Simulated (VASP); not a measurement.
Level of theory: r2SCAN meta-GGA, VASP's PBE PAW potentials (set 64) (plane waves; VASP).

Input for VASP

**INCAR**
```
! general
SYSTEM   =  SrSnO3
PREC     =  Accurate
ENCUT    =  520
LREAL    =  .FALSE.
LASPH    =  .TRUE.

! electronic loop
EDIFF    =  1E-6
NELM     =  100
ALGO     =  Normal
LMAXMIX  =  4
LMIXTAU  =  .TRUE.

! smearing
ISMEAR   =  0
SIGMA    =  0.05

! functional
METAGGA  =  R2SCAN

! ions
IBRION   =  2
NSW      =  60
ISIF     =  3
EDIFFG   =  -0.02

! output
LWAVE    =  .FALSE.
LCHARG   =  .FALSE.
```

File KPOINTS:
```
K-points
0
G
 5 5 5
0 0 0
```

POSCAR:
```
SrSnO3
1
    4.0642003367    -0.0000000000    -0.0000000000
    0.0000000000     4.0642003367    -0.0000000000
    0.0000000000     0.0000000000     4.0642003367
Sr Sn O
1 1 3
Direct
  0.5000000000   0.5000000000   0.5000000000
  0.0000000000   0.0000000000   0.0000000000
  0.5000000000   0.0000000000   0.0000000000
  0.0000000000   0.5000000000   0.0000000000
  0.0000000000   0.0000000000   0.5000000000
```

POTCAR, in this order: Sr_sv Sn_d O (PBE.64 set). Program: vasp_std.

Output

OUTCAR:
```
 ion  position               nearest neighbor table
   1  0.500  0.500  0.500-   3 2.87   4 2.87   5 2.87   3 2.87   4 2.87   3 2.87   5 2.87   3 2.87
                             4 2.87   5 2.87   4 2.87   5 2.87   2 3.52   2 3.52   2 3.52   2 3.52
   2  0.000  0.000  0.000-   3 2.03   4 2.03   5 2.03   5 2.03   4 2.03   3 2.03   1 3.52   1 3.52
                             1 3.52   1 3.52   1 3.52   1 3.52   1 3.52   1 3.52
   3  0.500  0.000  0.000-   2 2.03   2 2.03   1 2.87   1 2.87   1 2.87   1 2.87
   4  0.000  0.500  0.000-   2 2.03   2 2.03   1 2.87   1 2.87   1 2.87   1 2.87
   5  0.000  0.000  0.500-   2 2.03   2 2.03   1 2.87   1 2.87   1 2.87   1 2.87
  LATTYP: Found a simple cubic cell.
 ALAT       =     4.0642003367
 Subroutine PRICEL returns:
 Original cell was already a primitive cell.
 Subroutine GETGRP returns: Found 48 space group operations
The static configuration has the point symmetry O_h .
The dynamic configuration has the point symmetry O_h .
 Subroutine INISYM returns: Found 48 space group operations
 Subroutine IBZKPT returns following result:
 Found     10 irreducible k-points:

 Following reciprocal coordinates:
            Coordinates               Weight
  0.000000  0.000000  0.000000      1.000000
  0.200000  0.000000  0.000000      6.000000
  0.400000  0.000000  0.000000      6.000000
  0.200000  0.200000  0.000000     12.000000
  0.400000  0.200000  0.000000     24.000000
  0.400000  0.400000  0.000000     12.000000
  0.200000  0.200000  0.200000      8.000000
  0.400000  0.200000  0.200000     24.000000
  0.400000  0.400000  0.200000     24.000000
  0.400000  0.400000  0.400000      8.000000
   k-points           NKPTS =     10   k-points in BZ     NKDIM =     10   number of bands    NBANDS=     25
   number of dos      NEDOS =    301   number of ions     NIONS =      5
   total plane-waves  NPLWV =  27000
   dimension x,y,z NGX =    30 NGY =   30 NGZ =   30
   dimension x,y,z NGXF=    60 NGYF=   60 NGZF=   60
   ions per type =               1   1   3
   PREC   = accura    normal or accurate (medium, high low for compatibility)
   ISTART =      0    job   : 0-new  1-cont  2-samecut
   ICHARG =      2    charge: 1-file 2-atom 10-const
   ISPIN  =      1    spin polarized calculation?
   LNONCOLLINEAR =      F non collinear calculations
   LSORBIT =      F    spin-orbit coupling
   INIWAV =      1    electr: 0-lowe 1-rand  2-diag
   ENCUT  =  520.0 eV  38.22 Ry    6.18 a.u.   7.56  7.56  7.56*2*pi/ulx,y,z
   NELM   =    100;   NELMIN=  2; NELMDL= -5     # of ELM steps
   EDIFF  = 0.1E-05   stopping-criterion for ELM
   LREAL  =      F    real-space projection
   NLSPLINE    = F    spline interpolate recip. space projectors
   LMAXMIX     =    4 max onsite mixed and CHGCAR
   VOSKOWN=      0    Vosko Wilk Nusair interpolation
   EDIFFG = -.2E-01   stopping-criterion for IOM
   NSW    =     60    number of steps for IOM
   NBLOCK =      1;   KBLOCK =     60    inner block; outer block
   IBRION =      2    ionic relax: 0-MD 1-quasi-New 2-CG
   NFREE  =      1    steps in history (QN), initial steepest desc. (CG)
   ISIF   =      3    stress and relaxation
   ISYM   =      2    0-nonsym 1-usesym 2-fastsym
   TEIN   =    0.0    initial temperature
   TEBEG  =    0.0;   TEEND  =   0.0 temperature during run
   SMASS  =  -3.00    Nose mass-parameter (am)
   PSTRESS=    0.0 pullay stress
   NELECT =      42.0000    total number of electrons
   EFERMI =   0.00;   METHOD = LEGACY
   ISMEAR =     0;   SIGMA  =   0.05  broadening in eV -4-tet -1-fermi 0-gaus
   IALGO  =     38    algorithm
   LDIAG  =      T    sub-space diagonalisation (order eigenvalues)
   IMIX   =      4    mixing-type and parameters
     AMIX     =   0.40;   BMIX     =  1.00
     AMIX_MAG =   1.60;   BMIX_MAG =  1.00
     AMIN     =   0.10
   METAGGA = R2SCAN    functional components
   VOSKOWN =     0    Vosko Wilk Nusair interpolation
   LHFCALC =     F    Hartree Fock is set to
   LHFONE  =     F    Hartree Fock one center treatment
...
```

### OSZICAR
```
       N       E                     dE             d eps       ncg     rms          rms(c)
DAV:   1     0.411837563073E+03    0.41184E+03   -0.22462E+04   526   0.228E+03
DAV:   2    -0.343863962573E+02   -0.44622E+03   -0.43589E+03   581   0.577E+02
DAV:   3    -0.840012255211E+02   -0.49615E+02   -0.48798E+02   646   0.175E+02
DAV:   4    -0.862010454053E+02   -0.21998E+01   -0.21933E+01   822   0.325E+01
DAV:   5    -0.862510646771E+02   -0.50019E-01   -0.49959E-01   718   0.370E+00    0.160E+01
DAV:   6    -0.711408782789E+02    0.15110E+02   -0.15818E+01   781   0.642E+01    0.104E+01
DAV:   7    -0.692954837985E+02    0.18454E+01   -0.21775E+00   774   0.150E+01    0.528E+00
DAV:   8    -0.736950095757E+02   -0.43995E+01   -0.10820E+00   722   0.114E+01    0.203E+00
DAV:   9    -0.696195100746E+02    0.40755E+01   -0.73536E-01   543   0.757E+00    0.624E-01
DAV:  10    -0.699797111808E+02   -0.36020E+00   -0.16130E-01   671   0.359E+00    0.492E-01
DAV:  11    -0.699975621629E+02   -0.17851E-01   -0.50100E-03   758   0.593E-01    0.353E-01
DAV:  12    -0.700434388698E+02   -0.45877E-01   -0.28006E-02   572   0.194E+00    0.191E-01
DAV:  13    -0.700430871260E+02    0.35174E-03   -0.13668E-02   565   0.114E+00    0.686E-02
DAV:  14    -0.700443129917E+02   -0.12259E-02   -0.62454E-04   799   0.211E-01    0.413E-02
DAV:  15    -0.700440972982E+02    0.21569E-03   -0.48161E-04   541   0.248E-01    0.423E-02
DAV:  16    -0.700444623949E+02   -0.36510E-03   -0.10478E-04   573   0.140E-01    0.531E-02
DAV:  17    -0.700445255930E+02   -0.63198E-04   -0.56324E-05   710   0.116E-01    0.281E-02
DAV:  18    -0.700444987901E+02    0.26803E-04   -0.11528E-05   605   0.332E-02    0.232E-02
DAV:  19    -0.700445249935E+02   -0.26203E-04   -0.16124E-05   594   0.465E-02    0.131E-02
DAV:  20    -0.700445291075E+02   -0.41140E-05   -0.92128E-07   405   0.118E-02    0.108E-02
DAV:  21    -0.700445293065E+02   -0.19900E-06   -0.32558E-07   273   0.556E-03
   1 F= -.70044529E+02 E0= -.70044529E+02  d E =-.700445E+02
       N       E                     dE             d eps       ncg     rms          rms(c)
DAV:   1    -0.700493436119E+02   -0.48145E-02   -0.12251E-01   653   0.529E+00    0.524E-01
DAV:   2    -0.700453166933E+02    0.40269E-02   -0.14892E-02   593   0.121E+00    0.161E-01
DAV:   3    -0.700446477585E+02    0.66893E-03   -0.11848E-03   681   0.770E-01    0.655E-02
DAV:   4    -0.700444756693E+02    0.17209E-03   -0.65932E-04   769   0.498E-01    0.394E-02
DAV:   5    -0.700445592602E+02   -0.83591E-04   -0.13172E-04   656   0.127E-01    0.282E-02
DAV:   6    -0.700445296473E+02    0.29613E-04   -0.21578E-05   646   0.457E-02    0.135E-02
DAV:   7    -0.700445402090E+02   -0.10562E-04   -0.28630E-05   589   0.595E-02    0.376E-03
DAV:   8    -0.700445490709E+02   -0.88619E-05   -0.91749E-06   512   0.296E-02    0.308E-03
DAV:   9    -0.700445503132E+02   -0.12424E-05   -0.21856E-06   464   0.145E-02    0.587E-04
DAV:  10    -0.700445510028E+02   -0.68952E-06   -0.25488E-07   329   0.554E-03
   2 F= -.70044551E+02 E0= -.70044551E+02  d E =-.216962E-04
       N       E                     dE             d eps       ncg     rms          rms(c)
DAV:   1    -0.700457498475E+02   -0.11995E-02   -0.26884E-02   653   0.246E+00    0.247E-01
DAV:   2    -0.700448456847E+02    0.90416E-03   -0.32662E-03   591   0.570E-01    0.755E-02
DAV:   3    -0.700446925814E+02    0.15310E-03   -0.26123E-04   672   0.364E-01    0.304E-02
DAV:   4    -0.700446593908E+02    0.33191E-04   -0.14241E-04   769   0.234E-01    0.181E-02
DAV:   5    -0.700446806901E+02   -0.21299E-04   -0.27770E-05   655   0.577E-02    0.131E-02
DAV:   6    -0.700446798255E+02    0.86465E-06   -0.42043E-06   462   0.205E-02
   3 F= -.70044680E+02 E0= -.70044680E+02  d E =-.150519E-03
```

File OUTCAR:
```
------------------------ aborting loop because EDIFF is reached ----------------------------------------
  FORCE on cell =-STRESS in cart. coord.  units (eV):
  Direction    XX          YY          ZZ          XY          YZ          ZX
  --------------------------------------------------------------------------------------
  Total       -0.0242062     -0.0242062     -0.0242062     -0.0000000     -0.0000000      0.0000000
  in kB       -0.5764518     -0.5764518     -0.5764518     -0.0000000     -0.0000000      0.0000000
  external PRESSURE =      -0.5764518 kB  Pullay stress =       0.0000000 kB
  volume of cell :       67.28
      direct lattice vectors                 reciprocal lattice vectors
     4.067161232  0.000000000 -0.000000000     0.245871738  0.000000000 -0.000000000
    -0.000000000  4.067161232 -0.000000000    -0.000000000  0.245871738 -0.000000000
     0.000000000  0.000000000  4.067161232     0.000000000  0.000000000  0.245871738
 POSITION                                       TOTAL-FORCE (eV/Angst)
 -----------------------------------------------------------------------------------
      2.03358      2.03358      2.03358         0.000000      0.000000      0.000000
      0.00000      0.00000      0.00000        -0.000000     -0.000000      0.000000
      2.03358      0.00000     -0.00000        -0.000000     -0.000000      0.000000
     -0.00000      2.03358     -0.00000        -0.000000     -0.000000      0.000000
      0.00000      0.00000      2.03358        -0.000000      0.000000      0.000000
 -----------------------------------------------------------------------------------
    total drift:                                0.000000     -0.000000      0.000000
  FREE ENERGIE OF THE ION-ELECTRON SYSTEM (eV)
  ---------------------------------------------------
  free  energy   TOTEN  =       -70.0446798255 eV

  energy  without entropy=      -70.0446798255  energy(sigma->0) =      -70.04467983

 reached required accuracy - stopping structural energy minimisation
```
(Selected blocks of OUTCAR.)

CONTCAR:
```
SrSnO3
   1.00000000000000
     4.0671612316372663    0.0000000000000000   -0.0000000000000000
    -0.0000000000000000    4.0671612316372663   -0.0000000000000000
     0.0000000000000000    0.0000000000000000    4.0671612316372663
  Sr              Sn              O
     1     1     3
Direct
     0.5000000000000000    0.5000000000000000    0.5000000000000000
     0.0000000000000000    0.0000000000000000    0.0000000000000000
     0.5000000000000000    0.0000000000000000    0.0000000000000000
     0.0000000000000000    0.5000000000000000    0.0000000000000000
     0.0000000000000000    0.0000000000000000    0.5000000000000000
```

The structure comes from a computed database's SrSnO3 entry (Pm-3m); how it stands against other phases isn't given here. This run relaxes it. Symmetry was kept, so distortions that lower it aren't found. The start is the result of an earlier pass.
